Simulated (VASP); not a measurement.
The system is TaO2.

```
Ta O
1.0
     1.52804    0.88222    4.61985
    -1.52804    0.88222    4.61985
     0.00000   -1.76443    4.61985
Ta O
1 2
Direct
  0.00000 0.00000 0.00000
  0.25200 0.25200 0.25200
  0.74800 0.74800 0.74800
```

The cell was built by a generator and needn't be a form met in nature.

Base run:

- Program: VASP 6.6.1
- Functional: LDA
- Potentials or basis: VASP PAW LDA potentials, release 64 (Ta_pv, O)
- Cutoff: 520 eV
- k mesh: 7 × 7 × 7
- Occupations: gaussian, width 0.05 eV
- Spin: collinear spin, ferromagnetic start
- Starting moments: [0.5, 0.0, 0.0] μB
- Fixed moment: 2 μB
- Hubbard terms: Ta d U = 8 eV

Its results: pressure 16.3 GPa; net moment 2.00 μB per cell; site moments Ta +1.09; O +0.27 μB; largest force 0.526 eV/Å.

The run is repeated on the same cell with these changes: fixed moment from 2 μB to none; further incar settings from ALGO = Fast; EDIFF = 1e-07; NBANDS = 22 to ALGO = Fast; EDIFF = 1e-06. What comes out?

Pressure 4.6 GPa; net moment 1.00 μB per cell; site moments Ta +0.71; O +0.03 μB; largest force 0.662 eV/Å.

Caveats: the moment is held away from its start (some runs); the total moment is fixed, so each spin has its own Fermi level (some runs).

Timing: of two timed runs behind this (LDA+U single point; inputs of 3 atoms), the shorter took 1.8 min of wall time and the longer 2.1 min, on one MPI rank of Intel Xeon Platinum 8488C (Sapphire Rapids). Launch command: `mpirun -np 1 vasp_std > vasp.out`. The hosts were shared with other jobs.
